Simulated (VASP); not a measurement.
VASP runs on Ce (space group Fm-3m) share one base input (PBE GGA, plane waves, VASP's PBE PAW potentials (set 64)) and change the settings named in each case.

KPOINTS:
```
kpoints
0
Gamma
12 12 12
```

File POSCAR:
```
Ce
1
    0.0000000000     2.3595770000     2.3595770000
    2.3595770000     0.0000000000     2.3595770000
    2.3595770000     2.3595770000     0.0000000000
Ce
1
Direct
  0.0000000000   0.0000000000   0.0000000000
```

### INCAR
```
ALGO=Normal   ! blocked Davidson
SIGMA=0.05
PREC=Accurate
LREAL=.FALSE.
LCHARG=.FALSE.
ENCUT=300
LASPH=.TRUE.
LWAVE=.FALSE.
GGA=PE   ! PBE
LMAXMIX=6   ! l cut-off of mixed one-centre charges
SYSTEM=Ce
EDIFF=1E-6
ISMEAR=-1   ! Fermi-Dirac
NELM=100   ! most electronic steps
ISIF=2   ! forces and stress, cell fixed
```

POTCAR, in this order: Ce (PBE.64 set). Program: vasp_std.

```
change                                                                                                  E(σ→0) (eV/atom)  pressure (GPa)  −TS (eV)
------------------------------------------------------------------------------------------------------  ----------------  --------------  --------
base run                                                                                                         -5.9361           -0.16   -0.0207
GGA = PS                                                                                                         -6.5761               ?         ?
GGA_COMPAT = .FALSE., LNONCOLLINEAR = .TRUE., LSORBIT = .TRUE., MAGMOM = 0.0 0.0 0.0, program vasp_ncl           -6.2952               ?         ?
KPOINTS 4×4×4 Γ-centred mesh                                                                                     -5.7243           -0.38   -0.0367
```

Q: Complete the blanks.

A: 
- GGA = PS, pressure (GPa): -4.16
- GGA = PS, −TS (eV): -0.0217
- GGA_COMPAT = .FALSE., LNONCOLLINEAR = .TRUE., LSORBIT = .TRUE., MAGMOM = 0.0 0.0 0.0, program vasp_ncl, pressure (GPa): -0.09
- GGA_COMPAT = .FALSE., LNONCOLLINEAR = .TRUE., LSORBIT = .TRUE., MAGMOM = 0.0 0.0 0.0, program vasp_ncl, −TS (eV): -0.0210

Energies of different potentials or functionals have different zeros.  At 300 eV the pressure can carry a Pulay error.

Left out are runs that ran out of time, are held back, or changed the cell or the kind of run, fixed moments of cells without a moment, rows past the twelfth, gaps on odd meshes, pressures of charged cells and columns that move by less than the noise.

The structure comes from a computed database's Ce entry; how it stands against other phases isn't given here. The cell was not relaxed at this level, its lattice was scaled by up to 2.5 %.
